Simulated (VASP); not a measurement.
# Band edges against the vacuum: InSb(110), part 2 of 3

Where do the bulk band edges lie against the vacuum outside InSb(110)?

VASP 6.6.1; PBEsol; plane waves and PAW (In, Sb).

So far. Step 2 (Relaxing the bulk crystal): The run ended after 3 ionic steps, 0.010 eV below its first step, once forces and stress met EDIFFG = -0.02. Step 3 (Band edges of the bulk): The run ends at a pressure of -0.16 GPa.

### Step 4. Relaxing the slab

System of this step: InSb(110). The cell holds 18 atoms: 9 In and 9 Sb. Its edges and angles: a = 4.631 Å, b = 6.550 Å, c = 34.526 Å, α = 90.0°, β = 90.0°, γ = 90.0°. It derives from InSb. 9 layers, cut at this functional's lattice. Vacuum lies along c.

All atoms relax at the fixed cell.

Contents of INCAR:

```
SYSTEM = InSb
PREC = Normal
ENCUT = 320
EDIFF = 1E-05
NELM = 120
ISMEAR = 0
SIGMA = 0.03
LREAL = Auto
ALGO = Fast
GGA = PS
NBANDS = 54
LORBIT = 11
LWAVE = .FALSE.
LCHARG = .FALSE.
KPAR = 2
NCORE = 2
LASPH = .TRUE.
IBRION = 2
NSW = 60
ISIF = 2
EDIFFG = -0.03
POTIM = 0.4
MAXMIX = 40
IDIPOL = 3
LDIPOL = .TRUE.
DIPOL = 0.5 0.5 0.5
```

Contents of POSCAR:

```
InSb
1.0
    4.6314389722      0.0000000000      0.0000000000
    0.0000000000      6.5498438078      0.0000000000
    0.0000000000      0.0000000000     34.5257558888
In Sb
9 9
Direct
    0.0000000000      0.0000000000      0.2317110700
    0.5000000000      0.5000000000      0.2987833100
    0.0000000000      0.0000000000      0.3658555400
    0.5000000000      0.5000000000      0.4329277700
    0.0000000000      0.0000000000      0.5000000000
    0.5000000000      0.5000000000      0.5670722300
    0.0000000000      0.0000000000      0.6341444600
    0.5000000000      0.5000000000      0.7012166900
    0.0000000000      0.0000000000      0.7682889300
    0.0000000000      0.7500000000      0.2987833100
    0.5000000000      0.2500000000      0.2317110700
    0.0000000000      0.7500000000      0.4329277700
    0.5000000000      0.2500000000      0.3658555400
    0.0000000000      0.7500000000      0.5670722300
    0.5000000000      0.2500000000      0.5000000000
    0.0000000000      0.7500000000      0.7012166900
    0.5000000000      0.2500000000      0.6341444600
    0.5000000000      0.2500000000      0.7682889300
```

Contents of KPOINTS:

```
Automatic mesh
0
Gamma
5 4 1
0 0 0
```

The projector-augmented-wave data sets are In and Sb (PBE family, release 64).

Run with:

```bash
$ mpirun -np 4 vasp_std
```

The program printed:

```text
[banner, memory and clock lines left out]
running    4 mpi-ranks, on    1 nodes
 distrk:  each k-point on    2 cores,    2 groups
 distr:  one band on    2 cores,    1 groups

 POSCAR found type information on POSCAR InSb
 POSCAR found :  2 types and      18 ions
 [... a notice as in an earlier step ...]

 LDA part: xc-table for (Slater+PW92), standard interpolation
 POSCAR, INCAR and KPOINTS ok, starting setup
 FFT: planning ... GRIDC
 FFT: planning ... GRID_SOFT
 FFT: planning ... GRID
 WAVECAR not read
 entering main loop
       N       E                     dE             d eps       ncg     rms          rms(c)
DAV:   1     0.285000107568E+03    0.28500E+03   -0.16184E+04   972   0.647E+02
DAV:   2    -0.343484995145E+02   -0.31935E+03   -0.30785E+03  1250   0.132E+02
DAV:   3    -0.663979867962E+02   -0.32049E+02   -0.31573E+02  1210   0.443E+01
DAV:   4    -0.676927535465E+02   -0.12948E+01   -0.12898E+01  1296   0.101E+01
DAV:   5    -0.677457039331E+02   -0.52950E-01   -0.52931E-01  1324   0.232E+00    0.121E+01
RMM:   6    -0.663670872898E+02    0.13786E+01   -0.12168E+00   972   0.219E+00    0.689E+00
RMM:   7    -0.660091656313E+02    0.35792E+00   -0.19219E+00   980   0.269E+00    0.111E+00
RMM:   8    -0.659753776492E+02    0.33788E-01   -0.18559E-01   982   0.129E+00    0.641E-01
RMM:   9    -0.659778466937E+02   -0.24690E-02   -0.41723E-02  1040   0.642E-01    0.481E-01
RMM:  10    -0.659802241902E+02   -0.23775E-02   -0.10074E-02  1035   0.292E-01    0.211E-01
RMM:  11    -0.659810821990E+02   -0.85801E-03   -0.55189E-03   987   0.204E-01    0.111E-01
RMM:  12    -0.659811516953E+02   -0.69496E-04   -0.10870E-03  1033   0.982E-02    0.608E-02
RMM:  13    -0.659816172206E+02   -0.46553E-03   -0.44990E-04   977   0.564E-02    0.287E-02
RMM:  14    -0.659818002871E+02   -0.18307E-03   -0.18895E-04   951   0.333E-02    0.219E-02
RMM:  15    -0.659819928322E+02   -0.19255E-03   -0.11107E-04   857   0.225E-02    0.920E-03
RMM:  16    -0.659820374258E+02   -0.44594E-04   -0.32644E-05   719   0.127E-02    0.851E-03
RMM:  17    -0.659820815038E+02   -0.44078E-04   -0.22604E-05   689   0.118E-02    0.373E-03
RMM:  18    -0.659821044887E+02   -0.22985E-04   -0.12688E-05   674   0.773E-03    0.488E-03
RMM:  19    -0.659821313393E+02   -0.26851E-04   -0.28553E-06   640   0.428E-03    0.218E-03
RMM:  20    -0.659821549875E+02   -0.23648E-04   -0.38140E-06   644   0.420E-03    0.161E-03
RMM:  21    -0.659821694317E+02   -0.14444E-04   -0.62848E-07   361   0.227E-03    0.102E-03
RMM:  22    -0.659821733206E+02   -0.38889E-05   -0.91750E-08   314   0.203E-03
   1 F= -.65982173E+02 E0= -.65982173E+02  d E =-.659822E+02
 curvature:   0.00 expect dE= 0.000E+00 dE for cont linesearch  0.000E+00
 trial: gam= 0.00000 g(F)=  0.208E+00 g(S)=  0.000E+00 ort = 0.000E+00 (trialstep = 0.100E+01)
 search vector abs. value=  0.208E+00
 bond charge predicted
       N       E                     dE             d eps       ncg     rms          rms(c)
DAV:   1    -0.661669747116E+02   -0.18481E+00   -0.13408E+00  1076   0.316E+00    0.371E-01
RMM:   2    -0.661727628947E+02   -0.57882E-02   -0.65747E-02   972   0.643E-01    0.186E-01
RMM:   3    -0.661733987508E+02   -0.63586E-03   -0.13320E-02   976   0.310E-01    0.109E-01
RMM:   4    -0.661732784605E+02    0.12029E-03   -0.28631E-03   988   0.158E-01    0.401E-02
RMM:   5    -0.661733571286E+02   -0.78668E-04   -0.85578E-04  1096   0.807E-02    0.270E-02
RMM:   6    -0.661733660347E+02   -0.89061E-05   -0.95228E-05   944   0.312E-02
   2 F= -.66173366E+02 E0= -.66173366E+02  d E =-.191193E+00
[... from here on, the cycles between the ionic steps are left out ...]
   3 F= -.66536547E+02 E0= -.66536547E+02  d E =-.554374E+00
   4 F= -.66391981E+02 E0= -.66391981E+02  d E =-.409808E+00
   5 F= -.66610164E+02 E0= -.66610164E+02  d E =-.627990E+00
   6 F= -.66813891E+02 E0= -.66813891E+02  d E =-.203727E+00
   7 F= -.67087770E+02 E0= -.67087770E+02  d E =-.477606E+00
   8 F= -.67177460E+02 E0= -.67177460E+02  d E =-.896897E-01
   9 F= -.67181074E+02 E0= -.67181074E+02  d E =-.933038E-01
  10 F= -.67197212E+02 E0= -.67197212E+02  d E =-.161377E-01
  11 F= -.67205456E+02 E0= -.67205456E+02  d E =-.243824E-01
  12 F= -.67205757E+02 E0= -.67205757E+02  d E =-.246827E-01
  13 F= -.67215860E+02 E0= -.67215860E+02  d E =-.101037E-01
  14 F= -.67218763E+02 E0= -.67218763E+02  d E =-.130065E-01
  15 F= -.67223765E+02 E0= -.67223765E+02  d E =-.500154E-02
  16 F= -.67224065E+02 E0= -.67224065E+02  d E =-.530229E-02
  17 F= -.67227111E+02 E0= -.67227111E+02  d E =-.304527E-02
  18 F= -.67227871E+02 E0= -.67227871E+02  d E =-.380537E-02
  19 F= -.67229474E+02 E0= -.67229474E+02  d E =-.160337E-02
  20 F= -.67229996E+02 E0= -.67229996E+02  d E =-.212498E-02
  21 F= -.67230216E+02 E0= -.67230216E+02  d E =-.234554E-02
  22 F= -.67230280E+02 E0= -.67230280E+02  d E =-.240899E-02
 curvature:  -6.51 expect dE=-0.349E-02 dE for cont linesearch -0.114E-05
 trial: gam= 0.16387 g(F)=  0.536E-03 g(S)=  0.000E+00 ort = 0.287E-04 (trialstep = 0.203E+01)
 search vector abs. value=  0.672E-03
 bond charge predicted
       N       E                     dE             d eps       ncg     rms          rms(c)
DAV:   1    -0.672309372138E+02   -0.66316E-03   -0.23226E-02  1002   0.457E-01    0.677E-02
RMM:   2    -0.672310790371E+02   -0.14182E-03   -0.15875E-03   972   0.104E-01    0.667E-02
RMM:   3    -0.672310587525E+02    0.20285E-04   -0.24808E-04   974   0.469E-02    0.263E-02
RMM:   4    -0.672310605625E+02   -0.18100E-05   -0.74516E-05   945   0.229E-02
  23 F= -.67231061E+02 E0= -.67231061E+02  d E =-.780780E-03
 trial-energy change:   -0.000781  1 .order   -0.000765   -0.001096   -0.000434
 step:   3.3574(harm=  3.3574)  dis= 0.00393  next Energy=   -67.231188 (dE=-0.908E-03)
 reached required accuracy - stopping structural energy minimisation
```

Run time: 4.4 min. Hardware: 4 MPI ranks of Intel Xeon 6975P-C (Granite Rapids), shared host; peak memory 1.1 GiB.

OUTCAR, selected parts (step 4):

```text
  LATTYP: Found a simple orthorhombic cell.
 ALAT       =     4.6314389722
 B/A-ratio  =     1.4142135624
 C/A-ratio  =     7.4546498607

 Subroutine GETGRP returns: Found  4 space group operations
 (whereof  4 operations were pure point group operations)

The static configuration has the point symmetry C_2v.

 Found      9 irreducible k-points:

   k-points           NKPTS =      9   k-points in BZ     NKDIM =      9   number of bands    NBANDS=     54

   dimension x,y,z NGX =    20 NGY =   30 NGZ =  160
   dimension x,y,z NGXF=    40 NGYF=   60 NGZF=  320

   ENCUT  =  320.0 eV  23.52 Ry    4.85 a.u.   6.76  9.55 50.36*2*pi/ulx,y,z

   NELECT =      72.0000    total number of electrons

 dipolmoment           0.000000      0.000000     -0.000000 electrons x Angstroem

 E-fermi :   0.5720

 k-point     1 :       0.0000    0.0000    0.0000
  band No.  band energies     occupation
    ...
     32       0.1361      2.00000
     33       0.1494      2.00000
     34       0.2117      2.00000
     35       0.3434      2.00000
     36       0.4413      2.00000
     37       0.7197      0.00000
     38       1.4485      0.00000
     39       1.6196      0.00000
     40       1.6872      0.00000
     41       1.7626      0.00000
    ...

 k-point     2 :       0.2000    0.0000    0.0000
  band No.  band energies     occupation
    ...
     32      -0.7009      2.00000
     33      -0.4531      2.00000
     34      -0.4204      2.00000
     35      -0.2375      2.00000
     36       0.0498      2.00000
     37       1.7561      0.00000
     38       1.9474      0.00000
     39       1.9477      0.00000
     40       2.2852      0.00000
     41       2.3651      0.00000
    ...

  Total       -2.2248690     -1.8829226     -0.9522093      0.0000000      0.0000000      0.0000000
  in kB       -3.4034936     -2.8804010     -1.4566423      0.0000000      0.0000000      0.0000000
  external PRESSURE =      -2.5801790 kB  Pullay stress =       0.0000000 kB

  energy-cutoff  :      320.00
  volume of cell :     1047.35
      direct lattice vectors                 reciprocal lattice vectors
     4.631438972  0.000000000  0.000000000     0.215915616  0.000000000  0.000000000
     0.000000000  6.549843808  0.000000000     0.000000000  0.152675396  0.000000000
     0.000000000  0.000000000 34.525755889     0.000000000  0.000000000  0.028963884

 POSITION                                       TOTAL-FORCE (eV/Angst)
 -----------------------------------------------------------------------------------
      0.00000      0.40869      8.56789         0.000000     -0.002259     -0.007448
      2.31572      3.14680     10.18092        -0.000000      0.019701      0.009134
      0.00000      6.48289     12.65386        -0.000000     -0.000772      0.002900
      2.31572      3.21116     14.90790         0.000000     -0.013759      0.020091
      0.00000      6.51135     17.26288        -0.000000      0.003150      0.000000
      2.31572      3.21116     19.61785        -0.000000     -0.013759     -0.020091
      0.00000      6.48289     21.87190        -0.000000     -0.000772     -0.002900
      2.31572      3.14680     24.34483        -0.000000      0.019701     -0.009134
      4.63144      0.40869     25.95787         0.000000     -0.002259      0.007448
      0.00000      4.79498     10.35440        -0.000000      0.003917      0.003167
      2.31572      1.76071      7.69225        -0.000000     -0.002606      0.020638
      0.00000      4.85075     14.96162        -0.000000     -0.012545     -0.007585
      2.31572      1.58070     12.57602        -0.000000      0.005683      0.010539
      0.00000      4.85075     19.56414        -0.000000     -0.012545      0.007585
      2.31572      1.60136     17.26288        -0.000000      0.002129      0.000000
      0.00000      4.79498     24.17136        -0.000000      0.003917     -0.003167
      2.31572      1.58070     21.94973        -0.000000      0.005683     -0.010539
      2.31572      1.76071     26.83351        -0.000000     -0.002606     -0.020638
 -----------------------------------------------------------------------------------
    total drift:                                0.000000      0.015847     -0.000000

  FREE ENERGIE OF THE ION-ELECTRON SYSTEM (eV)
  ---------------------------------------------------
  free  energy   TOTEN  =       -67.2310605625 eV

  energy  without entropy=      -67.2310605625  energy(sigma->0) =      -67.23106056

 vacuum level on the upper side and lower side of the slab         4.946         4.946

 total charge
# of ion       s       p       d       tot
------------------------------------------
    1        1.294   1.106   0.106   2.506
    2        1.225   1.283   0.140   2.649
    3        1.229   1.299   0.139   2.667
    4        1.228   1.289   0.138   2.655
    5        1.228   1.300   0.140   2.669
    6        1.228   1.289   0.138   2.655
    7        1.229   1.299   0.139   2.667
    8        1.225   1.283   0.140   2.649
    9        1.294   1.106   0.106   2.506
   10        1.145   1.314   0.017   2.477
   11        1.191   1.236   0.015   2.443
   12        1.143   1.316   0.017   2.477
   13        1.145   1.309   0.017   2.471
   14        1.143   1.316   0.017   2.477
   15        1.144   1.312   0.017   2.472
   16        1.145   1.314   0.017   2.477
   17        1.145   1.309   0.017   2.471
   18        1.191   1.236   0.015   2.443
--------------------------------------------------
tot         21.573  22.917   1.338  45.829

[... 1 part as in an earlier step ...]

[... 7 further parts left out ...]
```

CONTCAR:

```
InSb
   1.00000000000000
     4.6314389721999998    0.0000000000000000    0.0000000000000000
     0.0000000000000000    6.5498438078000003    0.0000000000000000
     0.0000000000000000    0.0000000000000000   34.5257558887999991
  In              Sb
     9     9
Direct
     0.0000000000000000    0.0623965858161548    0.2481593628901975
     0.5000000000000000    0.4804382840151547    0.2948790193004894
     0.0000000000000000    0.9897774075511757    0.3665048625756357
     0.5000000000000000    0.4902648079523326    0.4317907518167431
     0.0000000000000000    0.9941234049610177    0.5000000000000000
     0.5000000000000000    0.4902648079523326    0.5682092481832567
     0.0000000000000000    0.9897774075511757    0.6334951374243641
     0.5000000000000000    0.4804382840151547    0.7051209806995103
     1.0000000000000000    0.0623965858161548    0.7518406371098024
     0.0000000000000000    0.7320757527952017    0.2999035630795830
     0.5000000000000000    0.2688169486806953    0.2227973496555182
     0.0000000000000000    0.7405900900635207    0.4333466442444219
     0.5000000000000000    0.2413341927403866    0.3642505276632173
     0.0000000000000000    0.7405900900635207    0.5666533557555780
     0.5000000000000000    0.2444884558097380    0.5000000000000000
     0.0000000000000000    0.7320757527952017    0.7000964369204170
     0.5000000000000000    0.2413341927403866    0.6357494723367828
     0.5000000000000000    0.2688169486806953    0.7772026503444817
```

The gap is read on the k-mesh alone, so it is an upper bound where the band edges lie off the mesh. The run keeps the 4 symmetry operations of its start, so it cannot find a distortion of lower symmetry.

Relaxation path (22 of 23):

```csv
step,energy less that of the first step (eV),largest force (eV/Å)
1,0.0000,1.1358
2,-0.1912,1.0421
3,-0.5544,0.7038
4,-0.4098,1.3292
5,-0.6280,0.8944
6,-0.8317,0.7670
7,-1.1056,0.5291
8,-1.1953,0.2490
9,-1.1989,0.1773
10,-1.2150,0.1338
11,-1.2233,0.1242
13,-1.2337,0.0732
14,-1.2366,0.0947
15,-1.2416,0.0705
16,-1.2419,0.0675
17,-1.2449,0.0537
18,-1.2457,0.0700
19,-1.2473,0.0515
20,-1.2478,0.0500
21,-1.2480,0.0378
22,-1.2481,0.0423
23,-1.2489,0.0244
```

The atoms that moved most (Å):

```csv
atom,dx,dy,dz,length
In9,0.000,0.409,-0.568,0.700
In1,0.000,0.409,0.568,0.700
Sb18,0.000,0.123,0.308,0.332
Sb11,0.000,0.123,-0.308,0.332
In2,0.000,-0.128,-0.135,0.186
In8,0.000,-0.128,0.135,0.186
Sb10,0.000,-0.117,0.039,0.124
Sb16,0.000,-0.117,-0.039,0.124
```

Final coordinates:

```cif
data_structure
_symmetry_space_group_name_H-M 'P 1'
_symmetry_Int_Tables_number 1
_cell_length_a 4.6314
_cell_length_b 6.5498
_cell_length_c 34.5258
_cell_angle_alpha 90.000
_cell_angle_beta 90.000
_cell_angle_gamma 90.000
_cell_volume 1047.35
loop_
_atom_site_label
_atom_site_type_symbol
_atom_site_fract_x
_atom_site_fract_y
_atom_site_fract_z
_atom_site_occupancy
In1 In 0.00000 0.06240 0.24816 1
In2 In 0.50000 0.48044 0.29488 1
In3 In 0.00000 0.98978 0.36650 1
In4 In 0.50000 0.49026 0.43179 1
In5 In 0.00000 0.99412 0.50000 1
In6 In 0.50000 0.49026 0.56821 1
In7 In 0.00000 0.98978 0.63350 1
In8 In 0.50000 0.48044 0.70512 1
In9 In 0.00000 0.06240 0.75184 1
Sb10 Sb 0.00000 0.73208 0.29990 1
Sb11 Sb 0.50000 0.26882 0.22280 1
Sb12 Sb 0.00000 0.74059 0.43335 1
Sb13 Sb 0.50000 0.24133 0.36425 1
Sb14 Sb 0.00000 0.74059 0.56665 1
Sb15 Sb 0.50000 0.24449 0.50000 1
Sb16 Sb 0.00000 0.73208 0.70010 1
Sb17 Sb 0.50000 0.24133 0.63575 1
Sb18 Sb 0.50000 0.26882 0.77720 1
```

This step gave:

| Quantity | Value |
| --- | --- |
| electronic cycles | 169 |
| electrons | 72 |
| free energy (TOTEN) | -67.2311 eV |
| Fermi energy | 0.572 eV |
| metallic | no |
| dipole moment | 0, 0, 0 e·Å |
| gap on the k-mesh | 0.2784 eV |
| least direct gap on the k-mesh | 0.2784 eV |

The run ended after 23 ionic steps, 1.249 eV below its first step, once the forces on the free atoms met EDIFFG = -0.03.

[end of part 2 of 3]

[Lines on the potential files, build, host, timing and source positions are cut from VASP's logs without a mark.]

[Logs are printed without paths, hosts, clocks, repeated set-up lines and the standing remarks that a program may print on its own settings, such as how far it seeks lower states.]

[Hosts, paths, dates, database ids (printed as entryN), source tags and the programs' standing remarks are cut or masked in the printed files.]

[Runs that stopped without an error message from VASP are left out.]

[In band tables of VASP the shares of atoms and orbitals are scaled to a sum of 1 inside the atoms' spheres.]
